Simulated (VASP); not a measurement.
These are PBEsol GGA, VASP's PBE PAW potentials (set 64) (plane waves; VASP) values and carry that method's errors.

VASP input:

File POSCAR:
```
TlCl
1
    3.4058962889    -0.0000000000     0.0000000000
    0.0000000000     3.4058962889    -0.0000000000
   -0.0000000000     0.0000000000     3.4058962889
Tl Cl
1 1
Direct
  0.0000000000   0.0000000000   0.0000000000
  0.5000000000   0.5000000000   0.5000000000
```

KPOINTS:
```
Automatic mesh
0
Gamma
8 8 8
0 0 0
```

**INCAR**
```
SYSTEM = TlCl
PREC = Accurate
ENCUT = 500
EDIFF = 1E-6
NELM = 100
ALGO = Normal
LREAL = .FALSE.
LASPH = .TRUE.
ISMEAR = 0
SIGMA = 0.05
GGA = PS
LMAXMIX = 4
LWAVE = .FALSE.
LCHARG = .FALSE.
IBRION = 2
ISIF = 3
NSW = 40
EDIFFG = -0.02
PSTRESS = 200
```

POTCAR, in this order: Tl_d Cl (PBE.64 set). Program: vasp_std.

Output of the run:

### OUTCAR
```
 ion  position               nearest neighbor table
   1  0.000  0.000  0.000-   2 2.95   2 2.95   2 2.95   2 2.95   2 2.95   2 2.95   2 2.95   2 2.95
  LATTYP: Found a simple cubic cell.
 ALAT       =     3.4058962889
 Subroutine PRICEL returns:
 Original cell was already a primitive cell.
 Subroutine GETGRP returns: Found 48 space group operations
The static configuration has the point symmetry O_h .
The dynamic configuration has the point symmetry O_h .
 Subroutine INISYM returns: Found 48 space group operations
 Subroutine IBZKPT returns following result:
 Found     35 irreducible k-points:

 Following reciprocal coordinates:
            Coordinates               Weight
  0.000000  0.000000  0.000000      1.000000
  0.125000  0.000000  0.000000      6.000000
  0.250000  0.000000  0.000000      6.000000
  0.375000  0.000000  0.000000      6.000000
  0.500000  0.000000  0.000000      3.000000
  0.125000  0.125000  0.000000     12.000000
  0.250000  0.125000  0.000000     24.000000
  0.375000  0.125000  0.000000     24.000000
  0.500000  0.125000  0.000000     12.000000
  0.250000  0.250000  0.000000     12.000000
...
```

**OSZICAR**
```
       N       E                     dE             d eps       ncg     rms          rms(c)
DAV:   1     0.102520991613E+03    0.10252E+03   -0.10624E+04  1020   0.128E+03
DAV:   2    -0.281047338177E+01   -0.10533E+03   -0.10270E+03  1250   0.277E+02
DAV:   3    -0.597937140153E+01   -0.31689E+01   -0.31658E+01  1070   0.443E+01
DAV:   4    -0.599931948427E+01   -0.19948E-01   -0.19947E-01  1208   0.422E+00
DAV:   5    -0.599954712360E+01   -0.22764E-03   -0.22764E-03  1094   0.419E-01    0.820E+00
DAV:   6    -0.583582024417E+01    0.16373E+00   -0.34191E-01  1040   0.477E+00    0.504E+00
DAV:   7    -0.582645792085E+01    0.93623E-02   -0.91670E-02  1112   0.218E+00    0.176E+00
DAV:   8    -0.582506526810E+01    0.13927E-02   -0.13422E-02  1022   0.102E+00    0.114E-01
DAV:   9    -0.582497828301E+01    0.86985E-04   -0.59376E-04  1148   0.230E-01    0.432E-02
DAV:  10    -0.582498507400E+01   -0.67910E-05   -0.15605E-04  1072   0.100E-01    0.219E-02
DAV:  11    -0.582498459926E+01    0.47474E-06   -0.18508E-05  1100   0.374E-02    0.950E-03
DAV:  12    -0.582498479960E+01   -0.20034E-06   -0.10909E-06   740   0.107E-02
   1 F= -.89309151E+00 E0= -.89309151E+00  d E =-.893092E+00
```

**OUTCAR**
```
------------------------ aborting loop because EDIFF is reached ----------------------------------------
  FORCE on cell =-STRESS in cart. coord.  units (eV):
  Direction    XX          YY          ZZ          XY          YZ          ZX
  --------------------------------------------------------------------------------------
  Total        4.8965532      4.8965532      4.8965532      0.0000000      0.0000000      0.0000000
  in kB      198.5668739    198.5668739    198.5668739      0.0000000      0.0000000      0.0000000
  external PRESSURE =      -1.4331261 kB  Pullay stress =     200.0000000 kB
  volume of cell :       39.51
      direct lattice vectors                 reciprocal lattice vectors
     3.405896289  0.000000000  0.000000000     0.293608470  0.000000000  0.000000000
     0.000000000  3.405896289  0.000000000     0.000000000  0.293608470  0.000000000
     0.000000000  0.000000000  3.405896289     0.000000000  0.000000000  0.293608470
  FREE ENERGIE OF THE ION-ELECTRON SYSTEM (eV)
  ---------------------------------------------------
  free  energy   TOTEN  =        -5.8249847996 eV

  energy  without entropy=       -5.8249847993  energy(sigma->0) =       -5.82498480
  enthalpy is  TOTEN    =        -0.8930915092 eV   P V=        4.9318932904

 reached required accuracy - stopping structural energy minimisation
```
(Selected blocks of OUTCAR.)

The compound is TlCl in the CsCl type structure. It was relaxed first under an external pressure of 20 GPa.
